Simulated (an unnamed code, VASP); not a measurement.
# Nb6N5 (NbN(111), Nb ends): VASP beside the unnamed code, part 2 of 2

One calculation is typed for both programs; each brings its own data sets and cutoff. How far apart do they land?

VASP 6.6.1 and the unnamed code.

So far: Starting point; VASP: single point, PBEsol.

### 3. The unnamed code: single point, PBEsol

Level of this step: the unnamed code beside VASP: Kohn-Sham DFT, plane waves, PBEsol (unnamed code).

The unnamed code runs on its default PAW (the set named soft_2) files.

The same cell, functional, mesh and smearing now go to the unnamed code, which takes its cutoff from its data sets.

Input file input.yaml:

```yaml
crystal:
  lattice:
    - [3.104198769, 0.0, 0.0]
    - [-1.552099385, 2.688314993, 0.0]
    - [0.0, 0.0, 28.672838409]
  atoms:
    - { symbol: Nb, position: [0.0, 0.0, 0.2830578081] }
    - { symbol: Nb, position: [0.666666667, 0.333333333, 0.3662151673] }
    - { symbol: Nb, position: [0.333333333, 0.666666667, 0.4558961745] }
    - { symbol: Nb, position: [0.0, 0.0, 0.5441038255] }
    - { symbol: Nb, position: [0.666666667, 0.333333333, 0.6337848327] }
    - { symbol: Nb, position: [0.333333333, 0.666666667, 0.7169421919] }
    - { symbol: "N", position: [0.333333333, 0.666666667, 0.3214501281] }
    - { symbol: "N", position: [0.0, 0.0, 0.4102105407] }
    - { symbol: "N", position: [0.666666667, 0.333333333, 0.5] }
    - { symbol: "N", position: [0.333333333, 0.666666667, 0.5897894593] }
    - { symbol: "N", position: [0.0, 0.0, 0.6785498719] }
hamiltonian:
  xc: pbesol
  pseudopotentials: { kind: paw }
kpoints:
  mp_grid: { grid: [12, 12, 1] }
scf:
  occupations: { method: methfessel_paxton, width: 0.1 }
  n_extra_bands: 6
efield:
  axis: 3
  dipole_correction: true
  ramp_width: 0.04
output:
  forces: true
  eigenvalues: true
```

Run with:

```
> dft run input.yaml --threads 8 --pin off --max-ram 18432MiB --backend cpu --events-out ev --progress --plain --runs-dir out
```

Numbers of over 12 decimals in the logs are rounded to 6 here.

The program printed:

```text
scf.n_extra_bands = 6 over 52 filled bands (N_el = 103.0): the run solves 58 bands
Engine: dft, aarch64-unknown-linux-gnu
Pseudopotentials: kind: paw
Pseudopotential: Nb, paw, valence charge 13, recommended cutoff 420 eV (normal), Nb.paw
Pseudopotential: N, paw, valence charge 5, recommended cutoff 420 eV (normal), N.paw
Functional definition: PBEsol
  exchange = pbesol_x
  correlation = pbesol_c
Crystal: 11 atoms, lattice volume = 239.277 Å³
Basis set: ecut = 420 eV, 4631 PW (Γ), exchange–correlation on 48×48×384 points (8 copies of the dense FFT grid, shifted against one another)
Bands: 58, of which v1, the nominal top of the filled ones, is band 52 counted from 1 (51 counted from 0)
Symmetry: 6 space group operations
k-points: 19 of 144 (time reversal used)
Non-local potential: Nb, projectors of the file, l = 0: 3, l = 1: 2, l = 2: 2, l = 3: 1
Non-local potential: N, projectors of the file, l = 0: 2, l = 1: 2, l = 2: 1
PAW form: soft (Blöchl's): semilocal exchange-correlation on the pseudo side does not see the compensation charge
PAW frozen core: Nb, regenerated for the run's functional, and the local potential with it (the file was generated under x = pbe(κ = 0.804, μ = 0.219515), c = pbe(β = 0.066725))
PAW frozen core: N, regenerated for the run's functional, and the local potential with it (the file was generated under x = pbe(κ = 0.804, μ = 0.219515), c = pbe(β = 0.066725))
PAW one-centre angular grid: Nb, 590 points (default); XC on 64 Gauss nodes
PAW one-centre angular grid: N, 110 points (default); XC on 64 Gauss nodes
Initial density: superposition of atomic densities (neutral atoms: chi_scale 0, normalization atom), corrected by the library's trained network
Initial wavefunctions: pseudopotential atomic-orbital guess
Functional: x = pbesol(κ = 0.804, μ = 0.123457), c = pbesol(β = 0.046)
SCF iter   1: F=—  HF=-28874.234435 eV  |F-HF|=—  |Δ(HF+E_count)|=         —  Δρ=1.17e-2  dr2=4.10e0  ethr=1.77e-3  p=0.000 e·Å  D=1.43e-13 V/Å  ΔV_dip=-0.00 eV  dr2_dipole=3.33e-5  V_vac-E_F(+/−)=4.70/4.70 eV  ⟨swp⟩=6.6  Hψ=5016  notcnv=0
efield: sawtooth ramp at fractional position 0.9800 (placed from the atoms, in the widest stretch of the axis that holds none; the zero of the levels goes with the place), width 0.0400; the density the first Hamiltonian is built on has a dipole p = 0.000 e·Å; the dipole correction subtracts the counter field D = 1.43e-13 V/Å, which shifts the + side's vacuum level by -0.00 eV against the − side's; the planar-averaged density in the ramp window peaks in size at 4.2e-5 e/Å³
preconditioner: auto → LDOS  [metal: Δε(μ)=0.005 eV  Ē_g=7.765 eV  σ=0.100 eV  W_gap=0.04  n_scr=38 (ndim 8)  ℏωp=17.8 eV  f_vac=0.433  D(μ)=8.39/eV (n_scr^D=76)  β→1.0]
SCF iter   2: F=—  HF=-28874.118120 eV  |F-HF|=—  |Δ(HF+E_count)|=   1.16e-1  S|Δr|=    0.00e0  Δρ=3.16e-3  dr2=1.77e-1  ethr=1.77e-3  p=-0.000 e·Å  D=-1.01e-4 V/Å  ΔV_dip=0.00 eV  dr2_dipole=2.74e-5  V_vac-E_F(+/−)=4.77/4.77 eV  ⟨swp⟩=2.1  Hψ=1468  notcnv=0  defer=13
SCF iter   3: F=—  HF=-28874.114782 eV  |F-HF|=—  |Δ(HF+E_count)|=   3.34e-3  S|Δr|=    0.00e0  Δρ=1.21e-3  dr2=1.95e-2  ethr=1.72e-4  p=-0.000 e·Å  D=-2.36e-5 V/Å  ΔV_dip=0.00 eV  dr2_dipole=6.44e-6  V_vac-E_F(+/−)=4.87/4.87 eV  ⟨swp⟩=2.2  Hψ=1440  notcnv=0  defer=17
SCF iter   4: F=—  HF=-28874.113864 eV  |F-HF|=—  |Δ(HF+E_count)|=   9.18e-4  S|Δr|=    0.00e0  Δρ=2.98e-4  dr2=6.06e-4  ethr=1.89e-5  p=-0.000 e·Å  D=-2.33e-5 V/Å  ΔV_dip=0.00 eV  dr2_dipole=7.54e-7  V_vac-E_F(+/−)=4.88/4.88 eV  ⟨swp⟩=2.5  Hψ=1560  notcnv=0  defer=17
SCF iter   5: F=—  HF=-28874.113792 eV  |F-HF|=—  |Δ(HF+E_count)|=   7.17e-5  S|Δr|=    0.00e0  Δρ=8.12e-5  dr2=4.16e-5  ethr=5.88e-7  p=-0.000 e·Å  D=-1.02e-5 V/Å  ΔV_dip=0.00 eV  dr2_dipole=3.06e-7  V_vac-E_F(+/−)=4.89/4.89 eV  ⟨swp⟩=3.1  Hψ=1772  notcnv=0  defer=17
SCF iter   6: F=—  HF=-28874.114106 eV  |F-HF|=—  |Δ(HF+E_count)|=   3.14e-4  S|Δr|=    0.00e0  Δρ=2.74e-5  dr2=3.74e-6  ethr=4.04e-8  p=-0.000 e·Å  D=-3.19e-6 V/Å  ΔV_dip=0.00 eV  dr2_dipole=2.59e-9  V_vac-E_F(+/−)=4.90/4.90 eV  ⟨swp⟩=2.8  Hψ=2015  notcnv=0  defer=16
SCF iter   7: F=—  HF=-28874.114105 eV  |F-HF|=—  |Δ(HF+E_count)|=   1.29e-7  S|Δr|=    0.00e0  Δρ=9.52e-6  dr2=5.31e-7  ethr=3.63e-9  p=-0.000 e·Å  D=-1.33e-6 V/Å  ΔV_dip=0.00 eV  dr2_dipole=1.41e-9  V_vac-E_F(+/−)=4.90/4.90 eV  ⟨swp⟩=2.6  Hψ=2093  notcnv=0  defer=16
SCF iter   8: F=—  HF=-28874.114106 eV  |F-HF|=—  |Δ(HF+E_count)|=   1.47e-7  S|Δr|=    0.00e0  Δρ=4.03e-6  dr2=1.21e-7  ethr=9.71e-11  p=-0.000 e·Å  D=-6.19e-7 V/Å  ΔV_dip=0.00 eV  dr2_dipole=1.75e-14  V_vac-E_F(+/−)=4.90/4.90 eV  ⟨swp⟩=13.5  Hψ=5770  notcnv=0
SCF iter   9: F=-28874.114106 eV  HF=-28874.114106 eV  |F-HF|=7.40e-9  |Δ(HF+E_count)|=   8.12e-9  S|Δr|=    0.00e0  Δρ=1.34e-6  dr2=1.51e-8  ethr=9.71e-11  p=-0.000 e·Å  D=-1.74e-7 V/Å  ΔV_dip=0.00 eV  dr2_dipole=9.99e-12  V_vac-E_F(+/−)=4.90/4.90 eV  ⟨swp⟩=5.2  Hψ=3723  notcnv=0
SCF 1 converged in 9 iterations: F = -28874.114106 eV  dr2 = 1.51e-8
  greatest PAW one-centre occupation: 0.998 electrons in one spin orbital (limit 2), on the Nb atom at site 4 (counted from 0), in its partial waves of l = 0
SCF converged after 9 iterations
Stability not checked: this state was not tested for a lower state beside it, because cold or Methfessel-Paxton smearing, or corrected tetrahedra, fill the levels in a way that the test cannot read (fill_not_monotonic; see scf.lower_state_search)
Free energy (F): -28874.114106 eV
Harris-Foulkes:  -28874.114106 eV  (|F-HF|=7.40e-9)
Internal energy: -28874.112492 eV  (E = F + TS)
E sigma→0 (E₀):  -28874.113702 eV
Entropy (-TS):   -0.001613 eV (-0.147 meV/atom)
Fermi energy:    8.135103 eV
Dipole field:    D = -0.000004 V/Å  (p = -0.000005 e·Å, saw-weighted, corrected)
Work function:   Φ+ = 4.8997 eV   Φ− = 4.8996 eV
Levels:          The Fermi level and band energies are counted from a zero that moves with the ramp; work functions are not
--- Per-component energies (eV) ---
  E_band       = -1363.097937
  E_kinetic    = 3031.729856
  E_local      = -140798.457829  (includes V_loc(G=0)·N_el)
  E_nonlocal   = 950.205920
  E_hartree    = 68929.358459
  E_xc         = -1348.999078
  E_vxc        = -1661.365096  (∫ρ·V_xc dr)
  E_paw        = -18716.032393  (= ΣΔE_a)
  E_vpaw       = -743.925693  (= ΣTr[D̂ρ^β])
  E_aug_tail   = 0.000482  (compensation charges beyond the density's cutoff)
  E_efield     = 0.000000  (sawtooth field / dipole correction)
  E_vefield    = 0.000000  (∫n·V_field dr)
  E_ewald      = 59076.809343
  E_core_change = 1.272748  (= ΣΔE_core)
  E_smearing   = -0.001613  (= −TS)
  E_closure    = -0.000000  (closes the sum)
  Σ components = -28874.114106   (vs F -28874.114106, Δ=0.00e0)
--- Forces (eV/Å), atoms counted from 1 ---
  atom   1  Nb    -0.00000000    -0.00000000     0.01938911
  atom   2  Nb     0.00000000     0.00000000     0.02202678
  atom   3  Nb    -0.00000000    -0.00000000    -0.04196929
  atom   4  Nb     0.00000000     0.00000000     0.04196963
  atom   5  Nb     0.00000000    -0.00000000    -0.02202670
  atom   6  Nb     0.00000000     0.00000000    -0.01938779
  atom   7  N      0.00000000     0.00000000     0.02964976
  atom   8  N     -0.00000000    -0.00000000    -0.02451391
  atom   9  N      0.00000000     0.00000000     0.00000016
  atom  10  N      0.00000000     0.00000000     0.02451370
  atom  11  N     -0.00000000    -0.00000000    -0.02964982
  max |Σ_I F_I| component: 1.61e-6 eV/Å
--- Band table (eV; the first three rows and the last of 19) ---
  k-point 0: bands = [... 48 lower, 6.7442, 6.9763, 7.2191, 7.2320, 7.5179, 7.5179, 7.7113, 8.2087, ... 2 higher]
  k-point 1: bands = [... 48 lower, 6.8048, 6.8881, 7.2564, 7.4103, 7.5577, 7.6492, 7.7352, 8.2954, ... 2 higher]
  k-point 2: bands = [... 48 lower, 6.9687, 6.9828, 7.3304, 7.5567, 7.8753, 7.9680, 8.0459, 8.4379, ... 2 higher]
  k-point 18: bands = [... 48 lower, 7.5448, 7.5448, 7.8256, 8.4469, 8.4469, 8.7401, 9.2092, 9.2092, ... 2 higher]
```

Run time: 6.8 s. Hardware: 8 threads of Arm Neoverse N1, shared host; peak memory 0.88 GiB; 50 s of CPU time.

### 4. Side by side

Known differences besides the PAW data sets themselves: the cutoff is 420 eV in the unnamed code and 400 eV in VASP (PREC = Normal); the unnamed code makes its cores anew for this functional, VASP keeps those of its PBE data sets. Total energies have different zeros and are not compared.

Both answers:

```
                                   quantity  unnamed  VASP  difference
 work function, lower of the two faces (eV)    4.90  4.90        0.00
work function, higher of the two faces (eV)    4.90  4.90        0.00
```

At this near-relaxed geometry the largest component of a force difference is 12 meV/Å.

### 5. Summary of results

| Item | Value |
| --- | --- |
| difference in work function, higher of the two faces (single point, PBEsol) | -0.0041 eV |

What this shows: The difference in work function, higher of the two faces is -0.0041 eV (single point, PBEsol). Differences of this kind measure data sets and numerical settings, not the functional's error against experiment.

[Lines on the potential files, build, host, timing and source positions are cut from VASP's logs without a mark.]

[Logs are printed without paths, hosts, clocks, repeated set-up lines and the standing remarks that a program may print on its own settings, such as how far it seeks lower states.]

[Hosts, paths, dates, database ids (printed as entryN), source tags and the programs' standing remarks are cut or masked in the printed files.]
